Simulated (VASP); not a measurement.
```
CELL_PARAMETERS angstrom
      0.00000     3.17099     3.17099
      3.17099     0.00000     3.17099
      3.17099     3.17099     0.00000
ATOMIC_POSITIONS crystal
  Ag 0.00000 0.00000 0.00000
  I  0.25000 0.25000 0.25000
```

Computed with LDA (Ceperley-Alder, Perdew-Zunger), VASP's LDA PAW potentials (set 64) (plane waves; VASP 6.6.1). Settings: 400 eV cut-off, 13×13×13 Γ-centred mesh, Gaussian smearing of 0.010 eV, potentials Ag I.

Question: Give the direction-averaged independent-particle dielectric function (no local fields, no excitons; a broadening of 0.1 eV leaves a tail below the gap, and fine structure carries the noise of the k-mesh).

Answer: 
```
ħω (eV)     ε₁    ε₂
-------  -----  ----
0.00      6.25  0.00
0.10      6.26  0.01
0.30      6.29  0.03
0.50      6.37  0.05
0.70      6.50  0.09
0.80      6.59  0.13
1.00      6.85  0.42
1.20      6.68  0.44
1.40      7.29  0.83
1.60      6.54  1.25
1.70      6.63  1.15
1.90      6.69  1.31
2.10      7.12  1.45
2.30      6.60  1.89
2.50      6.74  1.58
2.60      6.87  1.39
2.80      7.57  2.36
3.00      7.19  2.68
3.20      7.46  2.59
3.40      6.67  4.14
3.50      6.59  3.71
3.70      5.95  4.36
3.90      5.84  3.15
4.10      5.76  3.44
4.30      6.41  3.62
4.40      6.12  3.83
4.60      6.99  3.01
4.80      8.00  4.43
5.00      7.86  5.76
5.20      8.08  8.30
5.30      6.42  9.72
5.50      3.13  9.20
5.70      2.45  6.44
5.90      3.66  6.53
6.10      3.41  7.35
6.20      3.37  7.08
6.40      2.61  9.46
6.60      0.61  7.91
6.80     -0.22  7.51
7.00      0.09  6.96
```
ε₂ peaks at 3.7 eV (height 4.4), 5.3 eV (height 9.7), 6.4 eV (height 9.5); ε₁(0) averages 6.25, so the electronic refractive index below the gap tends to √6.25 = 2.50.

The compound is AgI in the zinc blende structure, whereas wurtzite is the usual form. It was relaxed first, which changed the volume by -7 %.
